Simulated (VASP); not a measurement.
Write the native input for VASP 6.6.1 that does the following.

```
Task                   : single point
Functional             : PBE
Potentials or basis    : VASP PAW PBE potentials, release 64 (Hf_pv, Ti_sv, O)
Cutoff                 : 520 eV
k mesh                 : 6 × 6 × 4
Occupations            : gaussian, width 0.2 eV
Spin                   : no spin polarisation
Dipole correction      : no
Further INCAR settings : ALGO = Normal; EDIFF = 1e-06; NBANDS = 39
```

The structure of Hf3TiO3 lies in POSCAR:

```
Hf3TiO3
1.0
    4.2728099378      0.0000679852     -0.0005069862
    0.0000678946      4.2721082675      0.0003990033
   -0.0006549613      0.0005428172      5.1668873450
Hf Ti O
3 1 3
Direct
    0.4999615600      0.0000092791      0.4057270871
   -0.0000340032      0.5000188830      0.4057001577
    0.5000162310      0.4999971130      0.9499731466
    0.0001363946     -0.0000969515      0.9434439146
   -0.0000776625      0.0000532192      0.5323064518
    0.5000087641      0.0000266401      0.8370805417
   -0.0000112841      0.4999918169      0.8371328006
```

One way to write it, as run:

INCAR

```
PREC = Accurate
ENCUT = 520
EDIFF = 1E-6
ISMEAR = 0
SIGMA = 0.2
LREAL = False
LASPH = True
NELM = 80
ALGO = Normal
ISIF = 2
LWAVE = False
LCHARG = False
GGA = PE
NBANDS = 39
```

KPOINTS

```
regular mesh
0
Gamma
  6 6 4
```

Potentials or basis: VASP PAW PBE potentials, release 64 (Hf_pv, Ti_sv, O).

The run is started by

```sh
$ cat potpaw_PBE.64/Hf_pv/POTCAR potpaw_PBE.64/Ti_sv/POTCAR potpaw_PBE.64/O/POTCAR > POTCAR
$ mpirun -np 1 vasp_std > vasp.out
```

It gave:

```
Pressure               : -1.5 GPa
Largest force          : 0.128 eV/Å
Band gap on the k mesh : zero (bands 30 and 31 overlap by 0.52 eV)
```

Caveat: spin-orbit coupling is left out, which moves the levels of the heavy elements.

Wall time 5.4 min on 1 thread of Intel(R) Xeon(R) Platinum 8259CL CPU @ 2.50GHz (Skylake/Cascade Lake), on a shared host, peak memory 0.36 GiB.
